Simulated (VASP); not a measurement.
OSZICAR of a VASP run on YN (rock salt):

### OSZICAR
```
       N       E                     dE             d eps       ncg     rms          rms(c)
DAV:   1     0.613111377778E+02    0.61311E+02   -0.88844E+03   704   0.135E+03
DAV:   2    -0.150748261625E+02   -0.76386E+02   -0.69609E+02   888   0.260E+02
DAV:   3    -0.184508945700E+02   -0.33761E+01   -0.33531E+01   904   0.488E+01
DAV:   4    -0.185685970653E+02   -0.11770E+00   -0.11767E+00   892   0.901E+00
DAV:   5    -0.185709918831E+02   -0.23948E-02   -0.23948E-02   896   0.106E+00    0.318E+01
DAV:   6    -0.150448349201E+02    0.35262E+01   -0.18133E+01   824   0.308E+01    0.328E+01
DAV:   7    -0.148807451427E+02    0.16409E+00   -0.13572E+00   844   0.881E+00    0.244E+01
DAV:   8    -0.148717483226E+02    0.89968E-02   -0.28980E-01   852   0.515E+00    0.913E+00
DAV:   9    -0.148590515137E+02    0.12697E-01   -0.45190E-02   820   0.186E+00    0.709E-01
DAV:  10    -0.148592270560E+02   -0.17554E-03   -0.73760E-04   912   0.269E-01    0.625E-01
DAV:  11    -0.148594721946E+02   -0.24514E-03   -0.83895E-04   788   0.321E-01    0.958E-02
DAV:  12    -0.148594631246E+02    0.90701E-05   -0.86450E-05   816   0.841E-02    0.122E-01
DAV:  13    -0.148594630639E+02    0.60636E-07   -0.31814E-06   828   0.175E-02
   1 F= -.14859463E+02 E0= -.14859456E+02  d E =-.148595E+02
```

Problem. Which electronic solver shows in the log?

Solution. It is blocked Davidson (ALGO = Normal, or the opening steps of other solvers). The INCAR had ALGO = Normal.

Problem. Can the final energy be trusted as converged?

Solution. The run converged. It stopped with EDIFF = 1E-6, NELM = 100, NSW = 60 and EDIFFG = -0.01 after 1 ionic step (optB86b-vdW, plane waves, VASP's PBE PAW potentials (set 64)).

The compound is YN in the rock salt structure. The cell was free to relax (ISIF = 3), but the starting cell (a = 4.88 Å) already met the force criterion, so the run stopped there.
